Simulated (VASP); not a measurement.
These are PBE GGA, VASP's PBE PAW potentials (set 64) (plane waves; VASP 6.6.1) values and carry that method's errors.

Input for VASP

### INCAR
```
SYSTEM = Li
PREC = Normal
ENCUT = 400
EDIFF = 1E-5
NELM = 100
ALGO = Fast
LREAL = Auto
ISMEAR = -1
SIGMA = 0.0431
GGA = PE
LWAVE = .FALSE.
LCHARG = .FALSE.
IBRION = 0
NSW = 50
POTIM = 1.5
ISYM = 0
TEBEG = 500
TEEND = 500
MDALGO = 2
SMASS = 1
ISIF = 2
NELMIN = 4
RANDOM_SEED = 668707 0 0
```

KPOINTS:
```
Automatic mesh
0
Gamma
1 1 1
0 0 0
```

**POSCAR**
```
Li
1.0
 -5.2350000000   5.2350000000   5.2350000000
  5.2350000000  -5.2350000000   5.2350000000
  5.2350000000   5.2350000000  -5.2350000000
Li
27
Cart
  0.0000000000   0.0000000000   0.0000000000
  1.7449982550   1.7449982550  -1.7449982550
  3.4900017450   3.4900017450  -3.4900017450
  1.7449982550  -1.7449982550   1.7449982550
  3.4899965100   0.0000000000  -0.0000000000
  5.2350000000   1.7450034900  -1.7450034900
  3.4900017450  -3.4900017450   3.4900017450
  5.2350000000  -1.7450034900   1.7450034900
  6.9800034900  -0.0000000000   0.0000000000
 -1.7449982550   1.7449982550   1.7449982550
  0.0000000000   3.4899965100  -0.0000000000
  1.7450034900   5.2350000000  -1.7450034900
  0.0000000000  -0.0000000000   3.4899965100
  1.7449982550   1.7449982550   1.7449982550
  3.4900017450   3.4900017450  -0.0000052350
  1.7450034900  -1.7450034900   5.2350000000
  3.4900017450  -0.0000052350   3.4900017450
  5.2350052350   1.7449982550   1.7449982550
 -3.4900017450   3.4900017450   3.4900017450
 -1.7450034900   5.2350000000   1.7450034900
 -0.0000000000   6.9800034900   0.0000000000
 -1.7450034900   1.7450034900   5.2350000000
 -0.0000052350   3.4900017450   3.4900017450
  1.7449982550   5.2350052350   1.7449982550
 -0.0000000000   0.0000000000   6.9800034900
  1.7449982550   1.7449982550   5.2350052350
  3.4900017450   3.4900017450   3.4900017450
```

POTCAR, in this order: Li_sv (PBE.64 set). Program: vasp_gam.

The resulting files:

File OSZICAR:
```
...
       N       E                     dE             d eps       ncg     rms          rms(c)
DAV:   1    -0.551700748182E+02    0.36877E-01   -0.45840E-02   124   0.381E+00    0.247E-02
RMM:   2    -0.551711851496E+02   -0.11103E-02   -0.10010E-02   128   0.592E-01    0.146E-02
RMM:   3    -0.551714027334E+02   -0.21758E-03   -0.21349E-03   152   0.240E-01    0.895E-03
RMM:   4    -0.551715030851E+02   -0.10035E-03   -0.10005E-03   173   0.124E-01    0.118E-02
RMM:   5    -0.551715325176E+02   -0.29432E-04   -0.30012E-04   136   0.576E-02    0.107E-02
RMM:   6    -0.551715449799E+02   -0.12462E-04   -0.13400E-04    89   0.358E-02    0.108E-02
RMM:   7    -0.551715517769E+02   -0.67971E-05   -0.79994E-05    94   0.310E-02
     43 T=   370. E= -.54449060E+02 F= -.55171552E+02 E0= -.55113850E+02  EK= 0.12420E+01 SP= -.94E+00 SK= 0.43E+00
       N       E                     dE             d eps       ncg     rms          rms(c)
DAV:   1    -0.551271584493E+02    0.44387E-01   -0.59556E-02   108   0.369E+00    0.428E-02
RMM:   2    -0.551283455537E+02   -0.11871E-02   -0.10993E-02   127   0.604E-01    0.256E-02
RMM:   3    -0.551286292145E+02   -0.28366E-03   -0.28673E-03   158   0.247E-01    0.112E-02
RMM:   4    -0.551287495323E+02   -0.12032E-03   -0.12170E-03   168   0.123E-01    0.110E-02
RMM:   5    -0.551287933829E+02   -0.43851E-04   -0.46139E-04   138   0.609E-02    0.737E-03
RMM:   6    -0.551288197132E+02   -0.26330E-04   -0.28915E-04    97   0.408E-02    0.213E-03
RMM:   7    -0.551288339869E+02   -0.14274E-04   -0.15779E-04    84   0.333E-02    0.148E-03
RMM:   8    -0.551288488520E+02   -0.14865E-04   -0.16623E-04    94   0.308E-02    0.737E-04
RMM:   9    -0.551288597034E+02   -0.10851E-04   -0.12108E-04    90   0.272E-02    0.753E-04
RMM:  10    -0.551288695859E+02   -0.98825E-05   -0.11025E-04    84   0.248E-02    0.699E-04
RMM:  11    -0.551288762321E+02   -0.66462E-05   -0.78243E-05    83   0.235E-02
     44 T=   368. E= -.54448918E+02 F= -.55128876E+02 E0= -.55072470E+02  EK= 0.12370E+01 SP= -.10E+01 SK= 0.44E+00
       N       E                     dE             d eps       ncg     rms          rms(c)
DAV:   1    -0.550777149450E+02    0.51155E-01   -0.55162E-02   124   0.364E+00    0.375E-02
RMM:   2    -0.550789019053E+02   -0.11870E-02   -0.10881E-02   126   0.595E-01    0.228E-02
RMM:   3    -0.550791469231E+02   -0.24502E-03   -0.24122E-03   149   0.239E-01    0.780E-03
RMM:   4    -0.550792609807E+02   -0.11406E-03   -0.11201E-03   168   0.132E-01    0.122E-02
RMM:   5    -0.550793007596E+02   -0.39779E-04   -0.40512E-04   142   0.638E-02    0.107E-02
RMM:   6    -0.550793208432E+02   -0.20084E-04   -0.20925E-04    99   0.375E-02    0.120E-02
RMM:   7    -0.550793298537E+02   -0.90105E-05   -0.11606E-04    84   0.305E-02    0.815E-03
RMM:   8    -0.550793406293E+02   -0.10776E-04   -0.12695E-04    92   0.283E-02    0.389E-03
RMM:   9    -0.550793493910E+02   -0.87617E-05   -0.10128E-04    95   0.252E-02    0.376E-03
RMM:  10    -0.550793558467E+02   -0.64557E-05   -0.73135E-05    78   0.219E-02
     45 T=   365. E= -.54448777E+02 F= -.55079356E+02 E0= -.55024313E+02  EK= 0.12254E+01 SP= -.10E+01 SK= 0.45E+00
       N       E                     dE             d eps       ncg     rms          rms(c)
DAV:   1    -0.550219687505E+02    0.57381E-01   -0.43840E-02   108   0.366E+00    0.250E-02
RMM:   2    -0.550231896395E+02   -0.12209E-02   -0.11183E-02   126   0.625E-01    0.134E-02
RMM:   3    -0.550234571157E+02   -0.26748E-03   -0.26063E-03   145   0.254E-01    0.747E-03
RMM:   4    -0.550235730424E+02   -0.11593E-03   -0.11567E-03   170   0.136E-01    0.132E-02
RMM:   5    -0.550236089376E+02   -0.35895E-04   -0.36216E-04   145   0.632E-02    0.107E-02
RMM:   6    -0.550236225643E+02   -0.13627E-04   -0.14795E-04    91   0.361E-02    0.101E-02
RMM:   7    -0.550236293348E+02   -0.67704E-05   -0.92572E-05    93   0.303E-02
     46 T=   359. E= -.54448632E+02 F= -.55023629E+02 E0= -.54969954E+02  EK= 0.12078E+01 SP= -.11E+01 SK= 0.47E+00
       N       E                     dE             d eps       ncg     rms          rms(c)
DAV:   1    -0.549604632341E+02    0.63159E-01   -0.72000E-02   124   0.364E+00    0.437E-02
RMM:   2    -0.549617059445E+02   -0.12427E-02   -0.11571E-02   127   0.627E-01    0.261E-02
RMM:   3    -0.549620519117E+02   -0.34597E-03   -0.34232E-03   155   0.269E-01    0.104E-02
RMM:   4    -0.549621844097E+02   -0.13250E-03   -0.13577E-03   170   0.136E-01    0.934E-03
RMM:   5    -0.549622300417E+02   -0.45632E-04   -0.47298E-04   139   0.643E-02    0.596E-03
RMM:   6    -0.549622548772E+02   -0.24836E-04   -0.27380E-04    92   0.412E-02    0.289E-03
RMM:   7    -0.549622731667E+02   -0.18289E-04   -0.20297E-04   104   0.347E-02    0.192E-03
RMM:   8    -0.549622879409E+02   -0.14774E-04   -0.15978E-04    78   0.288E-02    0.854E-04
RMM:   9    -0.549622979249E+02   -0.99840E-05   -0.11431E-04    81   0.272E-02    0.693E-04
RMM:  10    -0.549623084284E+02   -0.10503E-04   -0.12027E-04    86   0.259E-02    0.906E-04
RMM:  11    -0.549623178311E+02   -0.94027E-05   -0.10808E-04    97   0.244E-02    0.782E-04
RMM:  12    -0.549623257817E+02   -0.79506E-05   -0.89086E-05    84   0.218E-02
     47 T=   352. E= -.54448545E+02 F= -.54962326E+02 E0= -.54910001E+02  EK= 0.11845E+01 SP= -.12E+01 SK= 0.48E+00
       N       E                     dE             d eps       ncg     rms          rms(c)
DAV:   1    -0.548946384143E+02    0.67679E-01   -0.78870E-02   108   0.377E+00    0.253E-02
RMM:   2    -0.548959744622E+02   -0.13360E-02   -0.12385E-02   124   0.648E-01    0.133E-02
RMM:   3    -0.548962769027E+02   -0.30244E-03   -0.29873E-03   148   0.268E-01    0.102E-02
RMM:   4    -0.548964038783E+02   -0.12698E-03   -0.12703E-03   168   0.142E-01    0.143E-02
RMM:   5    -0.548964462198E+02   -0.42341E-04   -0.43807E-04   143   0.684E-02    0.120E-02
RMM:   6    -0.548964654659E+02   -0.19246E-04   -0.21382E-04    97   0.416E-02    0.113E-02
RMM:   7    -0.548964759714E+02   -0.10505E-04   -0.15453E-04    97   0.340E-02    0.539E-03
RMM:   8    -0.548964864135E+02   -0.10442E-04   -0.13429E-04    94   0.306E-02    0.847E-03
RMM:   9    -0.548964927566E+02   -0.63431E-05   -0.73900E-05    76   0.258E-02
     48 T=   344. E= -.54448509E+02 F= -.54896493E+02 E0= -.54845495E+02  EK= 0.11564E+01 SP= -.12E+01 SK= 0.50E+00
       N       E                     dE             d eps       ncg     rms          rms(c)
DAV:   1    -0.548252716117E+02    0.71215E-01   -0.98767E-02   124   0.379E+00    0.299E-02
RMM:   2    -0.548267168576E+02   -0.14452E-02   -0.13612E-02   126   0.653E-01    0.186E-02
RMM:   3    -0.548270249534E+02   -0.30810E-03   -0.29943E-03   149   0.268E-01    0.643E-03
RMM:   4    -0.548271565541E+02   -0.13160E-03   -0.12932E-03   167   0.143E-01    0.908E-03
RMM:   5    -0.548272004034E+02   -0.43849E-04   -0.44511E-04   145   0.673E-02    0.575E-03
RMM:   6    -0.548272201460E+02   -0.19743E-04   -0.21623E-04    90   0.383E-02    0.451E-03
RMM:   7    -0.548272324227E+02   -0.12277E-04   -0.14480E-04    93   0.324E-02    0.242E-03
RMM:   8    -0.548272436247E+02   -0.11202E-04   -0.12167E-04    84   0.279E-02    0.182E-03
RMM:   9    -0.548272508543E+02   -0.72295E-05   -0.82101E-05    82   0.252E-02
     49 T=   335. E= -.54448323E+02 F= -.54827251E+02 E0= -.54777550E+02  EK= 0.11248E+01 SP= -.13E+01 SK= 0.52E+00
       N       E                     dE             d eps       ncg     rms          rms(c)
DAV:   1    -0.547534614448E+02    0.73782E-01   -0.83861E-02   108   0.378E+00    0.246E-02
RMM:   2    -0.547549895316E+02   -0.15281E-02   -0.14481E-02   126   0.675E-01    0.117E-02
RMM:   3    -0.547553853049E+02   -0.39577E-03   -0.38670E-03   162   0.283E-01    0.896E-03
RMM:   4    -0.547555180438E+02   -0.13274E-03   -0.13258E-03   167   0.140E-01    0.119E-02
RMM:   5    -0.547555593455E+02   -0.41302E-04   -0.42412E-04   150   0.649E-02    0.969E-03
RMM:   6    -0.547555767506E+02   -0.17405E-04   -0.19167E-04    87   0.414E-02    0.848E-03
RMM:   7    -0.547555869106E+02   -0.10160E-04   -0.12787E-04    90   0.341E-02    0.572E-03
RMM:   8    -0.547555984612E+02   -0.11551E-04   -0.14158E-04    96   0.318E-02    0.576E-03
RMM:   9    -0.547556052575E+02   -0.67963E-05   -0.77770E-05    79   0.264E-02
     50 T=   324. E= -.54448106E+02 F= -.54755605E+02 E0= -.54707212E+02  EK= 0.10903E+01 SP= -.13E+01 SK= 0.53E+00
```

**OUTCAR**
```
------------------------ aborting loop because EDIFF is reached ----------------------------------------
  FORCE on cell =-STRESS in cart. coord.  units (eV):
  Direction    XX          YY          ZZ          XY          YZ          ZX
  --------------------------------------------------------------------------------------
  Total      -17.8698881    -12.1757878    -16.4790559      0.6335497     -0.0579576      0.3423117
  in kB      -49.8910179    -33.9936347    -46.0079477      1.7688102     -0.1618121      0.9557015
  external PRESSURE =     -43.2975334 kB  Pullay stress =       0.0000000 kB
  kinetic pressure (ideal gas correction) =      2.06 kB
  total pressure  =    -41.23 kB
  Total+kin.   -48.145     -32.027     -43.527       1.963      -0.294       1.688
  volume of cell :      573.87
      direct lattice vectors                 reciprocal lattice vectors
    -5.235000000  5.235000000  5.235000000     0.000000000  0.095510984  0.095510984
     5.235000000 -5.235000000  5.235000000     0.095510984  0.000000000  0.095510984
     5.235000000  5.235000000 -5.235000000     0.095510984  0.095510984  0.000000000
 POSITION                                       TOTAL-FORCE (eV/Angst)
 -----------------------------------------------------------------------------------
      0.05697      0.06654     10.20274         0.253524      0.167198      0.391101
      6.76752     -3.26631      3.33241        -0.243550     -0.506645     -0.080704
      3.75315      3.17439      6.52300         0.207655      0.401085      0.290895
      1.82501      8.58309      1.47353        -0.362522      0.180332      0.042351
      3.45021      0.71364      0.18587        -0.289329     -0.289044     -0.098432
      5.56962      1.97398     -1.33364        -0.076171      0.024264     -0.143798
      3.24868      6.78673      3.61605         0.328297      0.326264     -0.046211
     -0.73927      3.40730      6.40179         0.510628     -0.112967      0.316930
      6.96559     -0.04457      0.25981        -0.191830     -0.292940     -0.178364
      3.39019      6.55860     -3.29367         0.185656      0.219696     -0.062858
     -0.05451      3.40210      0.25353        -0.045652      0.048989      0.097167
      6.83560     -0.77518      3.19838         0.002364      0.442670     -0.112317
      5.27474      4.95264     -1.56908         0.112004     -0.084975     -0.305414
      1.56444      1.96012      2.28279         0.064717     -0.258311     -0.236828
      3.28366      3.50651      0.06594        -0.025339      0.039343      0.047276
      2.23164     -1.31656      5.58397        -0.066339     -0.337996     -0.015813
      3.69896     -0.14006      3.37967        -0.227867      0.012641     -0.026483
      5.35776      1.84364      1.77786         0.173712      0.183280      0.171294
     -3.15541      3.80481      3.48556        -0.225729     -0.114175      0.028239
     -1.68227      5.78393      2.14872         0.393795     -0.157453     -0.164439
      5.57622      1.41321      4.77528        -0.086011      0.131557      0.149281
      3.28505      6.62115     -0.43185        -0.043778     -0.034896      0.061451
     -0.26375      3.60884      3.69374         0.151245      0.180740     -0.211341
      1.75373      5.34221      1.77445        -0.199236     -0.102338      0.010489
      5.14803      5.16908      1.39465        -0.029009      0.146498      0.405133
      1.79965      1.67118      5.28226        -0.167740      0.065264     -0.083068
      3.58381      3.72400      3.59124        -0.111074     -0.276276     -0.241074
 -----------------------------------------------------------------------------------
    total drift:                               -0.007578      0.001805      0.004462
  FREE ENERGIE OF THE ION-ELECTRON SYSTEM (eV)
  ---------------------------------------------------
  free  energy   TOTEN  =       -54.7556052575 eV

  energy  without entropy=      -54.6588192203  energy(sigma->0) =      -54.70721224
  ENERGY OF THE ELECTRON-ION-THERMOSTAT SYSTEM (eV)
  ---------------------------------------------------
% ion-electron   TOTEN  =       -54.755605  see above
  kinetic energy EKIN   =         1.090275
  kin. lattice  EKIN_LAT=         0.000000  (temperature  324.41 K)
  nose potential ES     =        -1.317438
  nose kinetic   EPS    =         0.534662
  ---------------------------------------------------
  total energy   ETOTAL =       -54.448106 eV
```
(Selected blocks of OUTCAR.)

### CONTCAR
```
Li
   1.00000000000000
    -5.2350000000000003    5.2350000000000003    5.2350000000000003
     5.2350000000000003   -5.2350000000000003    5.2350000000000003
     5.2350000000000003    5.2350000000000003   -5.2350000000000003
  Li
    27
Direct
    -0.0191709571201790   -0.0200847729801066    0.0117968997252023
     0.0063131102471284   -0.0353458409067449    0.3344036219328184
    -0.0737924374032912   -0.0185144968030864    0.6616562215759721
    -0.0394825386644753    0.3150463619622917   -0.0059124009286373
     0.0859126100375745    0.3472854203646182    0.3976929919902183
     0.0611595254372139    0.4045825339292567    0.7204971731518082
    -0.0064202456035853    0.6556563645986733   -0.0415082850397006
    -0.0631246679251053    0.5408325134052699    0.2548259486726869
     0.0205573550308641    0.6901047213819435    0.6610328360240716
     0.3118364005671450    0.0092187002452036   -0.0497813561660958
     0.3491528013204985    0.0190082932576558    0.3197316098602682
     0.2314416293186253   -0.0416449124996383    0.5788362636509591
     0.3231675172101355    0.3539317680941904   -0.0231725454549130
     0.4052444947804920    0.3674525658225233    0.3366339016126900
     0.3412081218056429    0.3199235381640954    0.6485349339891850
     0.4075842068025895    0.7464768158260355    0.0873998337791250
     0.3094183323985591    0.6760865367039764    0.3399141434920012
     0.3458930703690354    0.6815297730180364    0.6878128709865080
     0.6963105732618873    0.0315330716816283    0.0620248879184427
     0.7576549702237531    0.0445514381681389    0.3917539190065820
     0.5910692207462341   -0.0113180537641675    0.6675672190643204
     0.5911464554029306    0.2725116058394068   -0.0538491394271186
     0.6974762851543167    0.3276013898544779    0.3194928585854002
     0.6797193184497493    0.3369799419919030    0.6777397509116829
     0.6269079679905531    0.6248976003961190   -0.0146033143718345
     0.6641306175506453    0.6764006992843760    0.3315028520240245
     0.6986862626110648    0.6852964229639247    0.6979763034343335
```

At this cut-off the stress carries a Pulay error, which pulls relaxed volumes low. The Γ point alone is also too coarse for a metal in a 27-atom cell, so the energies, forces and strongly negative pressure aren't converged with k-points and shouldn't be read as properties of lithium. The 50 steps of 1.5 fs are too few to equilibrate at the set 500 K.

The cell is a supercell, built from Li (bcc). Its lattice is the typed one, not relaxed at this level.
